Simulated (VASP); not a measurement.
Output of a VASP run:

OUTCAR:
```
 ion  position               nearest neighbor table
   1  0.258  0.258  0.500-   5 2.05   6 2.05   5 2.73   6 2.73   6 2.81   5 2.81   3 3.29   2 3.29
                             2 3.69   3 3.69   3 3.69   2 3.69
   2  0.742  0.000  0.833-   6 2.05   4 2.05   6 2.73   4 2.73   6 2.81   4 2.81   1 3.29   3 3.29
                             1 3.69   1 3.69   3 3.69   3 3.69
   3  0.000  0.742  0.167-   5 2.05   4 2.05   5 2.73   4 2.73   5 2.81   4 2.81   1 3.29   2 3.29
                             1 3.69   1 3.69   2 3.69   2 3.69
   4  0.521  0.521  0.000-   2 2.05   3 2.05   2 2.73   3 2.73   3 2.81   2 2.81
   5  0.479  0.000  0.333-   3 2.05   1 2.05   3 2.73   1 2.73   3 2.81   1 2.81
   6  0.000  0.479  0.667-   2 2.05   1 2.05   2 2.73   1 2.73   2 2.81   1 2.81
  LATTYP: Found a hexagonal cell.
 ALAT       =     3.5003678179
 C/A-ratio  =     2.4852670768
 Subroutine PRICEL returns:
 Original cell was already a primitive cell.
 Subroutine GETGRP returns: Found  6 space group operations
The static configuration has the point symmetry C_2 .
 The point group associated with its full space group is D_3 .
The dynamic configuration has the point symmetry C_2 .
 Subroutine INISYM returns: Found  6 space group operations
 Subroutine IBZKPT returns following result:
 Found     20 irreducible k-points:

 Following reciprocal coordinates:
            Coordinates               Weight
  0.000000  0.000000  0.000000      1.000000
  0.142857  0.000000  0.000000      6.000000
  0.285714  0.000000  0.000000      6.000000
  0.428571  0.000000  0.000000      6.000000
  0.142857  0.142857  0.000000      6.000000
  0.285714  0.142857  0.000000     12.000000
  0.428571  0.142857  0.000000      6.000000
  0.285714  0.285714  0.000000      6.000000
  0.000000  0.000000  0.333333      2.000000
  0.142857  0.000000  0.333333      6.000000
  0.000000  0.142857  0.333333      6.000000
  0.285714  0.000000  0.333333      6.000000
  0.000000  0.285714  0.333333      6.000000
  0.428571  0.000000  0.333333      6.000000
  0.000000  0.428571  0.333333      6.000000
  0.142857  0.142857  0.333333     12.000000
  0.285714  0.142857  0.333333     12.000000
 -0.142857  0.428571  0.333333     12.000000
  0.428571  0.142857  0.333333     12.000000
  0.285714  0.285714  0.333333     12.000000
   k-points           NKPTS =     20   k-points in BZ     NKDIM =     20   number of bands    NBANDS=     32
   number of dos      NEDOS =    301   number of ions     NIONS =      6
   total plane-waves  NPLWV =  54880
   dimension x,y,z NGX =    28 NGY =   28 NGZ =   70
   dimension x,y,z NGXF=    56 NGYF=   56 NGZF=  140
   ions per type =               3   3
   PREC   = accura    normal or accurate (medium, high low for compatibility)
   ISTART =      0    job   : 0-new  1-cont  2-samecut
   ICHARG =      2    charge: 1-file 2-atom 10-const
   ISPIN  =      1    spin polarized calculation?
   LNONCOLLINEAR =      F non collinear calculations
   LSORBIT =      F    spin-orbit coupling
   INIWAV =      1    electr: 0-lowe 1-rand  2-diag
   ENCUT  =  520.0 eV  38.22 Ry    6.18 a.u.   6.51  6.51 16.18*2*pi/ulx,y,z
   NELM   =    100;   NELMIN=  2; NELMDL= -5     # of ELM steps
   EDIFF  = 0.1E-05   stopping-criterion for ELM
   LREAL  =      F    real-space projection
   NLSPLINE    = F    spline interpolate recip. space projectors
   LMAXMIX     =    6 max onsite mixed and CHGCAR
   VOSKOWN=      0    Vosko Wilk Nusair interpolation
   EDIFFG = -.2E-01   stopping-criterion for IOM
   NSW    =     60    number of steps for IOM
   NBLOCK =      1;   KBLOCK =     60    inner block; outer block
   IBRION =      2    ionic relax: 0-MD 1-quasi-New 2-CG
   NFREE  =      1    steps in history (QN), initial steepest desc. (CG)
   ISIF   =      3    stress and relaxation
   ISYM   =      2    0-nonsym 1-usesym 2-fastsym
   TEIN   =    0.0    initial temperature
   TEBEG  =    0.0;   TEEND  =   0.0 temperature during run
   SMASS  =  -3.00    Nose mass-parameter (am)
   PSTRESS=    0.0 pullay stress
   NELECT =      54.0000    total number of electrons
   EFERMI =   0.00;   METHOD = LEGACY
   ISMEAR =     0;   SIGMA  =   0.05  broadening in eV -4-tet -1-fermi 0-gaus
   IALGO  =     38    algorithm
...
```

### OSZICAR
```
...
  11 F= -.21810178E+02 E0= -.21810178E+02  d E =-.399830E-03
       N       E                     dE             d eps       ncg     rms          rms(c)
DAV:   1    -0.218127201278E+02   -0.25423E-02   -0.38231E+00  1280   0.117E+01    0.503E-01
DAV:   2    -0.218116730191E+02    0.10471E-02   -0.32119E-02  1568   0.131E+00    0.304E-01
DAV:   3    -0.218103173553E+02    0.13557E-02   -0.12429E-03  1480   0.284E-01    0.153E-01
DAV:   4    -0.218099393745E+02    0.37798E-03   -0.54243E-04  1528   0.189E-01    0.612E-02
DAV:   5    -0.218099410700E+02   -0.16955E-05   -0.70591E-05  1352   0.764E-02    0.335E-02
DAV:   6    -0.218099414092E+02   -0.33919E-06   -0.33910E-06  1216   0.125E-02
  12 F= -.21809941E+02 E0= -.21809941E+02  d E =-.163305E-03
       N       E                     dE             d eps       ncg     rms          rms(c)
DAV:   1    -0.218117265124E+02   -0.17854E-02   -0.20616E+00  1280   0.859E+00    0.373E-01
DAV:   2    -0.218111377138E+02    0.58880E-03   -0.16803E-02  1568   0.938E-01    0.216E-01
DAV:   3    -0.218103790798E+02    0.75863E-03   -0.64989E-04  1448   0.201E-01    0.103E-01
DAV:   4    -0.218102131397E+02    0.16594E-03   -0.24221E-04  1536   0.122E-01    0.421E-02
DAV:   5    -0.218102141784E+02   -0.10387E-05   -0.26638E-05  1336   0.475E-02    0.215E-02
DAV:   6    -0.218102141973E+02   -0.18843E-07   -0.77278E-07   808   0.703E-03
  13 F= -.21810214E+02 E0= -.21810214E+02  d E =-.436093E-03
       N       E                     dE             d eps       ncg     rms          rms(c)
DAV:   1    -0.218107003485E+02   -0.48617E-03   -0.15683E-01  1280   0.216E+00    0.144E-01
DAV:   2    -0.218104151446E+02    0.28520E-03   -0.15962E-03  1408   0.283E-01    0.501E-02
DAV:   3    -0.218103896337E+02    0.25511E-04   -0.65706E-05  1400   0.906E-02    0.486E-02
DAV:   4    -0.218103866127E+02    0.30209E-05   -0.87594E-06  1424   0.195E-02    0.278E-02
DAV:   5    -0.218103850505E+02    0.15623E-05   -0.21336E-06   800   0.150E-02    0.214E-03
DAV:   6    -0.218103850873E+02   -0.36796E-07   -0.69538E-07   640   0.597E-03
  14 F= -.21810385E+02 E0= -.21810385E+02  d E =-.170890E-03
       N       E                     dE             d eps       ncg     rms          rms(c)
DAV:   1    -0.218119493353E+02   -0.15643E-02   -0.70993E-01  1280   0.458E+00    0.305E-01
DAV:   2    -0.218106627804E+02    0.12866E-02   -0.72902E-03  1408   0.601E-01    0.106E-01
DAV:   3    -0.218105474993E+02    0.11528E-03   -0.29919E-04  1408   0.194E-01    0.103E-01
DAV:   4    -0.218105342550E+02    0.13244E-04   -0.39859E-05  1416   0.415E-02    0.599E-02
DAV:   5    -0.218105271566E+02    0.70985E-05   -0.10850E-05  1440   0.319E-02    0.426E-03
DAV:   6    -0.218105272380E+02   -0.81431E-07   -0.28514E-06   872   0.119E-02
  15 F= -.21810527E+02 E0= -.21810527E+02  d E =-.313041E-03
       N       E                     dE             d eps       ncg     rms          rms(c)
DAV:   1    -0.218107140483E+02   -0.18689E-03   -0.11648E-01  1280   0.185E+00    0.886E-02
DAV:   2    -0.218106734310E+02    0.40617E-04   -0.70027E-04  1536   0.209E-01    0.514E-02
DAV:   3    -0.218106605570E+02    0.12874E-04   -0.18193E-05  1312   0.349E-02    0.381E-02
DAV:   4    -0.218106541392E+02    0.64178E-05   -0.85066E-06  1528   0.231E-02    0.529E-03
DAV:   5    -0.218106541857E+02   -0.46582E-07   -0.13770E-06   672   0.970E-03
  16 F= -.21810654E+02 E0= -.21810654E+02  d E =-.126948E-03
```

OUTCAR:
```
------------------------ aborting loop because EDIFF is reached ----------------------------------------
  FORCE on cell =-STRESS in cart. coord.  units (eV):
  Direction    XX          YY          ZZ          XY          YZ          ZX
  --------------------------------------------------------------------------------------
  Total        0.0133071      0.0133071      0.1063379      0.0000000      0.0000000     -0.0000000
  in kB        0.2325399      0.2325399      1.8582357      0.0000000      0.0000000     -0.0000000
  external PRESSURE =       0.7744385 kB  Pullay stress =       0.0000000 kB
  volume of cell :       91.68
      direct lattice vectors                 reciprocal lattice vectors
     3.517498590  0.000000000 -0.000000000     0.284292936  0.164136611  0.000000000
    -1.758749295  3.046242977  0.000000000    -0.000000000  0.328273223  0.000000000
    -0.000000000 -0.000000000  8.556559696     0.000000000 -0.000000000  0.116869400
  FREE ENERGIE OF THE ION-ELECTRON SYSTEM (eV)
  ---------------------------------------------------
  free  energy   TOTEN  =       -21.8106541857 eV

  energy  without entropy=      -21.8106541857  energy(sigma->0) =      -21.81065419

 reached required accuracy - stopping structural energy minimisation
```
(Selected blocks of OUTCAR.)

### POSCAR
```
HgO
1
    3.5003678179    -0.0000000000     0.0000000000
   -1.7501839089     3.0314072950     0.0000000000
    0.0000000000     0.0000000000     8.6993488945
Hg O
3 3
Direct
  0.2576071584   0.2576071584   0.5000000000
  0.7423928416   0.0000000000   0.8333330000
  1.0000000000   0.7423928416   0.1666670000
  0.5212457462   0.5212457462   0.0000000000
  0.4787542538   0.0000000000   0.3333330000
  0.0000000000   0.4787542538   0.6666670000
```

Question: Write an INCAR and KPOINTS that could have produced this output.

Answer: Several could match; the one computed here: the input of the run itself, LDA (Ceperley-Alder, Perdew-Zunger), plane waves, VASP's LDA PAW potentials (set 64).

INCAR:
```
SYSTEM=HgO
PREC=Accurate; ENCUT=520; LREAL=.FALSE.
LASPH=.TRUE.
EDIFF=1E-6; NELM=100; ALGO=Normal
LMAXMIX=6
ISMEAR=0; SIGMA=0.05
IBRION=2; NSW=60; ISIF=3
EDIFFG=-0.02
LWAVE=.FALSE.; LCHARG=.FALSE.
```

**KPOINTS**
```
Automatic mesh
0
gamma
  7 7 3
0 0 0
```

POTCAR, in this order: Hg O (LDA.64 set). Program: vasp_std.

The structure comes from a computed database's HgO entry (P3_121); how it stands against other phases isn't given here. This run relaxes it. Symmetry was kept, so distortions that lower it aren't found. The start is the result of an earlier pass.
